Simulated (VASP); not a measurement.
# BeCdO2 (Pna2_1) in VASP: relaxation of cell and atoms with PBE

Aim: the relaxation of cell and atoms of BeCdO2 with PBE.

Everything below comes from runs of VASP 6.6.1. Logs are shortened: lines on timing, memory, paths and dates and some standing lists are left out, and cuts for length are marked.

## (1) Starting point

The structure is orthorhombic, space group Pna2_1 (No. 33). The conventional cell has a = 5.272 Å, b = 6.508 Å, c = 5.072 Å, α = 90.00°, β = 90.00°, γ = 90.00°. Be (site symmetry 1) is surrounded by 4 O at 1.65 to 1.71 Å. Cd (site symmetry 1) is surrounded by 4 O at 2.23 to 2.26 Å. Around O (site symmetry 1) lie 2 Be at 1.69 to 1.71 Å. Around O (site symmetry 1) lie 2 Be at 1.65 to 1.67 Å.

The cell was built by a generator and needn't be a form met in nature.

## (2) Relaxation of cell and atoms, PBE

The input, INCAR:

```
ALGO     = Normal         # electronic algorithm
EDIFF    = 1E-6           # SCF threshold, eV
EDIFFG   = -0.01          # ionic threshold
ENCUT    = 520            # plane-wave cutoff, eV
GGA      = PE             # functional
IBRION   = 2              # ionic algorithm
ISIF     = 3              # what is computed and relaxed
ISMEAR   = 0              # smearing method
KPAR     = 4            
LASPH    = T              # aspherical terms in the spheres
LCHARG   = F              # write CHGCAR
LREAL    = F              # projectors in reciprocal space
LWAVE    = F              # write WAVECAR
NELM     = 120            # most SCF steps
NSW      = 90             # ionic steps
PREC     = Accurate       # precision mode
SIGMA    = 0.03           # smearing width, eV
```

The input, KPOINTS:

```
k-points
0
Gamma
  6 4 6
```

The input, POSCAR:

```
BeCdO2
1.0
    5.2720000000      0.0000000000      0.0000000000
    0.0000000000      6.5080000000      0.0000000000
    0.0000000000      0.0000000000      5.0720000000
Be Cd O
4 4 8
Direct
    0.4377845200      0.6250768300      0.5027602500
    0.9377845200      0.8749231700      0.5027602500
    0.5622154800      0.3749231700      0.0027602500
    0.0622154800      0.1250768300      0.0027602500
    0.9161608500      0.3749231700      0.4960567800
    0.5838391500      0.8749231700      0.9960567800
    0.4161608500      0.1250768300      0.4960567800
    0.0838391500      0.6250768300      0.9960567800
    0.1255690400      0.6710202800      0.4351340700
    0.5309180600      0.4267055900      0.3241324900
    0.6255690400      0.8289797200      0.4351340700
    0.0309180600      0.0732944100      0.3241324900
    0.8744309600      0.3289797200      0.9351340700
    0.4690819400      0.5732944100      0.8241324900
    0.3744309600      0.1710202800      0.9351340700
    0.9690819400      0.9267055900      0.8241324900
```

Potentials or basis: VASP PAW PBE potentials, release 64 (Be, Cd, O).

Started as:

```console
$ cat potpaw_PBE.64/Be/POTCAR potpaw_PBE.64/Cd/POTCAR potpaw_PBE.64/O/POTCAR > POTCAR
$ mpirun -np 4 vasp_std > vasp.out
```

OUTCAR:

```text
EDIFF = 1E-6
   EDIFFG = -0.01
   ENCUT = 520
   GGA = PE
   IBRION = 2
   ISIF = 3
   ISMEAR = 0
   LASPH = T
   LREAL = F
   NELM = 120
   NSW = 90
   PREC = Accurate

 ion  position               nearest neighbor table
   1  0.438  0.625  0.503-  10 1.65  14 1.67  11 1.69   9 1.71   5 3.00   6 3.08
   2  0.938  0.875  0.503-  12 1.65  16 1.67   9 1.69  11 1.71   7 3.00   8 3.08
   3  0.562  0.375  0.003-  14 1.65  10 1.67  15 1.69  13 1.71   8 3.00   7 3.08
   4  0.062  0.125  0.003-  16 1.65  12 1.67  13 1.69  15 1.71   6 3.00   5 3.08
   5  0.916  0.375  0.496-  12 2.23  10 2.24   9 2.24  13 2.26  13 2.87   1 3.00   4 3.08   7 3.10
                             7 3.10   8 3.14   8 3.14
   6  0.584  0.875  0.996-  14 2.23  16 2.24  15 2.24  11 2.26  11 2.87   4 3.00   1 3.08   8 3.10
                             8 3.10   7 3.14   7 3.14
   7  0.416  0.125  0.496-  10 2.23  12 2.24  11 2.24  15 2.26  15 2.87   2 3.00   3 3.08   5 3.10
                             5 3.10   6 3.14   6 3.14
   8  0.084  0.625  0.996-  16 2.23  14 2.24  13 2.24   9 2.26   9 2.87   3 3.00   2 3.08   6 3.10
                             6 3.10   5 3.14   5 3.14
   9  0.126  0.671  0.435-   2 1.69   1 1.71   5 2.24   8 2.26   8 2.87
  10  0.531  0.427  0.324-   1 1.65   3 1.67   7 2.23   5 2.24
  11  0.626  0.829  0.435-   1 1.69   2 1.71   7 2.24   6 2.26   6 2.87
  12  0.031  0.073  0.324-   2 1.65   4 1.67   5 2.23   7 2.24
  13  0.874  0.329  0.935-   4 1.69   3 1.71   8 2.24   5 2.26   5 2.87
  14  0.469  0.573  0.824-   3 1.65   1 1.67   6 2.23   8 2.24
  15  0.374  0.171  0.935-   3 1.69   4 1.71   6 2.24   7 2.26   7 2.87
  16  0.969  0.927  0.824-   4 1.65   2 1.67   8 2.23   6 2.24

  LATTYP: Found a simple orthorhombic cell.
 ALAT       =     5.0720000000
 B/A-ratio  =     1.0394321767
 C/A-ratio  =     1.2831230284

  Lattice vectors:

 A1 = (   0.0000000000,   0.0000000000,   5.0720000000)
 A2 = (   5.2720000000,   0.0000000000,   0.0000000000)
 A3 = (   0.0000000000,   6.5080000000,   0.0000000000)

Analysis of symmetry for initial positions (statically):
=====================================================================
 Subroutine PRICEL returns:
 Original cell was already a primitive cell.

 Routine SETGRP: Setting up the symmetry group for a
 simple orthorhombic supercell.

 Subroutine GETGRP returns: Found  4 space group operations
 (whereof  1 operations were pure point group operations)
 out of a pool of  8 trial point group operations.

The static configuration has the point symmetry C_1 .
 The point group associated with its full space group is C_2v.

Analysis of symmetry for dynamics (positions and initial velocities):
=====================================================================
 Subroutine PRICEL returns:
 Original cell was already a primitive cell.

 Routine SETGRP: Setting up the symmetry group for a
 simple orthorhombic supercell.

 Subroutine GETGRP returns: Found  4 space group operations
 (whereof  1 operations were pure point group operations)
 out of a pool of  8 trial point group operations.

The dynamic configuration has the point symmetry C_1 .
 The point group associated with its full space group is C_2v.

 Subroutine INISYM returns: Found  4 space group operations
 (whereof  1 operations are pure point group operations),
 and found     1 'primitive' translations

----------------------------------------------------------------------------------------

                                     Primitive cell

  volume of cell :     174.0212

  direct lattice vectors                    reciprocal lattice vectors
     5.272000000  0.000000000  0.000000000     0.189681335  0.000000000  0.000000000
     0.000000000  6.508000000  0.000000000     0.000000000  0.153657037  0.000000000
     0.000000000  0.000000000  5.072000000     0.000000000  0.000000000  0.197160883

  length of vectors
     5.272000000  6.508000000  5.072000000     0.189681335  0.153657037  0.197160883

  position of ions in fractional coordinates (direct lattice)
     0.437784520  0.625076830  0.502760250
     0.937784520  0.874923170  0.502760250
     0.562215480  0.374923170  0.002760250
     0.062215480  0.125076830  0.002760250
     0.916160850  0.374923170  0.496056780
     0.583839150  0.874923170  0.996056780
[... 8 lines left out ...]
     0.374430960  0.171020280  0.935134070
     0.969081940  0.926705590  0.824132490

  ion indices of the primitive-cell ions
   primitive index   ion index
                 1           1
                 2           2
                 3           3
                 4           4
                 5           5
                 6           6
[... 8 lines left out ...]
                15          15
                16          16

----------------------------------------------------------------------------------------

 KPOINTS: k-points

Automatic generation of k-mesh.
 Grid dimensions read from file:
 generate k-points for:    6    4    6

 Generating k-lattice:

  Cartesian coordinates                     Fractional coordinates (reciprocal lattice)
     0.031613556  0.000000000  0.000000000     0.166666667  0.000000000  0.000000000
     0.000000000  0.038414259  0.000000000     0.000000000  0.250000000  0.000000000
     0.000000000  0.000000000  0.032860147     0.000000000  0.000000000  0.166666667

  Length of vectors
     0.031613556  0.038414259  0.032860147

  Shift w.r.t. Gamma in fractional coordinates (k-lattice)
     0.000000000  0.000000000  0.000000000

 Subroutine IBZKPT returns following result:
 ===========================================

 Found     48 irreducible k-points:

 Following reciprocal coordinates:
            Coordinates               Weight
  0.000000  0.000000  0.000000      1.000000
  0.166667  0.000000  0.000000      2.000000
  0.333333  0.000000  0.000000      2.000000
  0.500000  0.000000  0.000000      1.000000
  0.000000  0.250000  0.000000      2.000000
  0.166667  0.250000  0.000000      4.000000
[... 16 lines left out ...]
  0.333333  0.500000  0.166667      4.000000
  0.500000  0.500000  0.166667      2.000000
 [... further k-points ...]
   k-points           NKPTS =     48   k-points in BZ     NKDIM =     48   number of bands    NBANDS=     62
   number of dos      NEDOS =    301   number of ions     NIONS =     16
   total plane-waves  NPLWV =  76800
   dimension x,y,z NGX =    40 NGY =   48 NGZ =   40
   dimension x,y,z NGXF=    80 NGYF=   96 NGZF=   80
   ions per type =               4   4   8
   NGX,Y,Z   is equivalent  to a cutoff of  12.61, 12.26, 13.11 a.u.
   NGXF,Y,Z  is equivalent  to a cutoff of  25.23, 24.52, 26.22 a.u.
 SYSTEM =  unknown system
   PREC   = accura    normal or accurate (medium, high low for compatibility)
   ISTART =      0    job   : 0-new  1-cont  2-samecut
   ICHARG =      2    charge: 1-file 2-atom 10-const
   ISPIN  =      1    spin polarized calculation?
   LNONCOLLINEAR =      F non collinear calculations
   LSORBIT =      F    spin-orbit coupling
   LASPH  =      T    aspherical Exc in radial PAW
   ENCUT  =  520.0 eV  38.22 Ry    6.18 a.u.   9.80 12.10  9.43*2*pi/ulx,y,z
   NELM   =    120;   NELMIN=  2; NELMDL= -5     # of ELM steps
   EDIFF  = 0.1E-05   stopping-criterion for ELM
   LREAL  =      F    real-space projection
   EDIFFG = -.1E-01   stopping-criterion for IOM
   NSW    =     90    number of steps for IOM
   IBRION =      2    ionic relax: 0-MD 1-quasi-New 2-CG
   NFREE  =      1    steps in history (QN), initial steepest desc. (CG)
   ISIF   =      3    stress and relaxation
   ISYM   =      2    0-nonsym 1-usesym 2-fastsym
   POTIM  = 0.5000    time-step for ionic-motion
   TEBEG  =    0.0;   TEEND  =   0.0 temperature during run
   PSTRESS=    0.0 pullay stress
   NELECT =     104.0000    total number of electrons
   NUPDOWN=      -1.0000    fix difference up-down
   EMIN   =  10.00;   EMAX   =-10.00  energy-range for DOS
   EFERMI =   0.00;   METHOD = LEGACY
   ISMEAR =     0;   SIGMA  =   0.03  broadening in eV -4-tet -1-fermi 0-gaus
   EFERMI_NEDOS =   21; number of points for ismear=-14 and -15
   IALGO  =     38    algorithm
   IMIX   =      4    mixing-type and parameters
     AMIX     =   0.40;   BMIX     =  1.00
     AMIX_MAG =   1.60;   BMIX_MAG =  1.00
  volume/ion in A,a.u.               =      10.88        73.40
  Fermi-wavevector in a.u.,A,eV,Ry     =   1.378961  2.605858 25.871921  1.901533
  Thomas-Fermi vector in A             =   2.503974
   LORBIT       =      0    0 simple, 1 ext, 2 COOP (PROOUT), +10 PAW based schemes
   GGA     = PE    functional components
   LHFCALC =     F    Hartree Fock is set to
   AEXX    =    0.0000 exact exchange contribution
   IVDW    =     0    specifies the selected vdW correction
   LEPSILON=     F    determine dielectric tensor
   LRPA    =     F    only Hartree local field effects (RPA)
 conjugate gradient relaxation of ions
 non-spin polarized calculation
 Gauss-broadening in eV      SIGMA  =   0.03
  energy-cutoff  :      520.00
  volume of cell :      174.02
 maximum number of plane-waves:      4712
 NGX is ok and might be reduce to    40
   NGX = 19   NGY = 25   NGZ = 19

--------------------------------------- Ionic step        1  -------------------------------------------

 number of electron     103.9999981 magnetization

 Free energy of the ion-electron system (eV)
  ---------------------------------------------------
  ext. energy  EPLUGINS =         0.00000000
  ---------------------------------------------------
  free energy    TOTEN  =       -86.70075096 eV

  energy without entropy =      -86.70075096  energy(sigma->0) =      -86.70075096

------------------------ aborting loop because EDIFF is reached ----------------------------------------

  FORCE on cell =-STRESS in cart. coord.  units (eV):
  Direction    XX          YY          ZZ          XY          YZ          ZX
  --------------------------------------------------------------------------------------
  -------------------------------------------------------------------------------------
  Total        0.3710675      0.2021521      0.3493120      0.0000000      0.0000000      0.0000000
  in kB        3.4163420      1.8611728      3.2160431      0.0000000      0.0000000      0.0000000
  external PRESSURE =       2.8311860 kB  Pullay stress =       0.0000000 kB
[... 131 lines left out ...]
  FREE ENERGIE OF THE ION-ELECTRON SYSTEM (eV)
  ---------------------------------------------------
  free  energy   TOTEN  =       -86.7038932042 eV

  energy  without entropy=      -86.7038932042  energy(sigma->0) =      -86.70389320

[... ionic steps 4 to 8 ...]

--------------------------------------- Ionic step        9  -------------------------------------------

 number of electron     104.0000028 magnetization

------------------------ aborting loop because EDIFF is reached ----------------------------------------
[... 95 lines left out ...]
--------------------------------------- Ionic step       11  -------------------------------------------

 number of electron     104.0000022 magnetization

 Free energy of the ion-electron system (eV)
  ---------------------------------------------------
  ext. energy  EPLUGINS =         0.00000000
  ---------------------------------------------------
  free energy    TOTEN  =       -86.71144617 eV

  energy without entropy =      -86.71144617  energy(sigma->0) =      -86.71144617

 E-fermi :   1.9156     XC(G=0): -10.9842

 val. band max:        1.7068901281   @ k =   0.0000   0.5000   0.5000
 cond. band min:       3.0895417946   @ k =   0.0000   0.0000   0.0000
 fundamental gap:      1.3826516664
 Fermi energy:         1.9155506905

 k-point     1 :       0.0000    0.0000    0.0000
  band No.  band energies     occupation
      1     -15.8460      2.00000
      2     -15.1566      2.00000
      3     -15.0753      2.00000
      4     -14.6843      2.00000
      5     -14.6770      2.00000
      6     -14.6520      2.00000
[... 1549 lines left out ...]
     61      10.3624      0.00000
     62      10.5798      0.00000

 [... further k-points ...]

------------------------ aborting loop because EDIFF is reached ----------------------------------------

  FORCE on cell =-STRESS in cart. coord.  units (eV):
  Direction    XX          YY          ZZ          XY          YZ          ZX
  --------------------------------------------------------------------------------------
  -------------------------------------------------------------------------------------
  Total        0.0720202      0.0576397      0.0574186      0.0000000      0.0000000      0.0000000
  in kB        0.6616527      0.5295384      0.5275071      0.0000000      0.0000000      0.0000000
  external PRESSURE =       0.5728994 kB  Pullay stress =       0.0000000 kB
[... 31 lines left out ...]
  FREE ENERGIE OF THE ION-ELECTRON SYSTEM (eV)
  ---------------------------------------------------
  free  energy   TOTEN  =       -86.7114461659 eV

  energy  without entropy=      -86.7114461659  energy(sigma->0) =      -86.71144617

 reached required accuracy - stopping structural energy minimisation
```

Run time: 7.7 min. Hardware: 4 MPI ranks of Intel Xeon 6975P-C (Granite Rapids), shared host; peak memory 0.54 GiB.

What came out:

```yaml
Free_energy: -86.7114 eV
Relaxed_volume: 10.90 Å³/atom
Relaxed_cell: a = 5.298 Å, b = 6.477 Å, c = 5.082 Å, α = 90.00°, β = 90.00°, γ = 90.00°
Space_group_after_relaxing_to_0.05_Å: Pna2_1 (No. 33)
Energy_gained_by_relaxing: 0.7 meV/atom
Ionic_steps: 11
Pressure_after_relaxing: 0.1 GPa
Largest_force_after_relaxing: 0.009 eV/Å
Band_gap_on_the_k_mesh: 1.38 eV, indirect (least direct gap 1.57 eV)
```

Forces in eV/Å, atoms in the order of the input:
```
Be  -0.008  0.004 -0.001
Be  -0.008 -0.004 -0.001
Be   0.008 -0.004 -0.001
Be   0.008  0.004 -0.001
Cd  -0.004 -0.001  0.000
Cd   0.004 -0.001  0.000
Cd  -0.004  0.001  0.000
Cd   0.004  0.001  0.000
O    0.001 -0.005  0.002
O   -0.005  0.008 -0.001
O    0.001  0.005  0.002
O   -0.005 -0.008 -0.001
O   -0.001  0.005  0.002
O    0.005 -0.008 -0.001
O   -0.001 -0.005  0.002
O    0.005  0.008 -0.001
```

The path:
| step | energy change (eV) | largest force (eV/Å) | pressure (GPa) | volume (Å³) |
| --- | --- | --- | --- | --- |
| 1 | 0.0000 | 0.0837 | 0.28 | 174.02 |
| 2 | -0.0028 | 0.0754 | -0.14 | 174.51 |
| 3 | -0.0031 | 0.0711 | -0.37 | 174.79 |
| 4 | -0.0053 | 0.0572 | -0.20 | 174.60 |
| 5 | -0.0075 | 0.0719 | 0.22 | 174.13 |
| 6 | -0.0097 | 0.0358 | 0.07 | 174.34 |
| 7 | -0.0099 | 0.0393 | 0.00 | 174.44 |
| 8 | -0.0105 | 0.0178 | -0.03 | 174.49 |
| 9 | -0.0106 | 0.0146 | -0.04 | 174.52 |
| 10 | -0.0107 | 0.0116 | 0.02 | 174.44 |
| 11 | -0.0107 | 0.0093 | 0.06 | 174.40 |

Final structure:
```cif
data_structure
_symmetry_space_group_name_H-M 'P 1'
_symmetry_Int_Tables_number 1
_cell_length_a 5.2983
_cell_length_b 6.4773
_cell_length_c 5.0816
_cell_angle_alpha 90.000
_cell_angle_beta 90.000
_cell_angle_gamma 90.000
_cell_volume 174.40
loop_
_atom_site_label
_atom_site_type_symbol
_atom_site_fract_x
_atom_site_fract_y
_atom_site_fract_z
_atom_site_occupancy
Be1 Be 0.43781 0.62491 0.50310 1
Be2 Be 0.93781 0.87509 0.50310 1
Be3 Be 0.56219 0.37509 0.00310 1
Be4 Be 0.06219 0.12491 0.00310 1
Cd1 Cd 0.90966 0.37800 0.49692 1
Cd2 Cd 0.59034 0.87801 0.99692 1
Cd3 Cd 0.40966 0.12200 0.49692 1
Cd4 Cd 0.09034 0.62199 0.99692 1
O1 O 0.12733 0.67226 0.43457 1
O2 O 0.52822 0.42472 0.32350 1
O3 O 0.62733 0.82774 0.43457 1
O4 O 0.02822 0.07528 0.32350 1
O5 O 0.87267 0.32774 0.93457 1
O6 O 0.47178 0.57528 0.82350 1
O7 O 0.37267 0.17226 0.93457 1
O8 O 0.97178 0.92472 0.82350 1
```

A k mesh can miss the band edges.
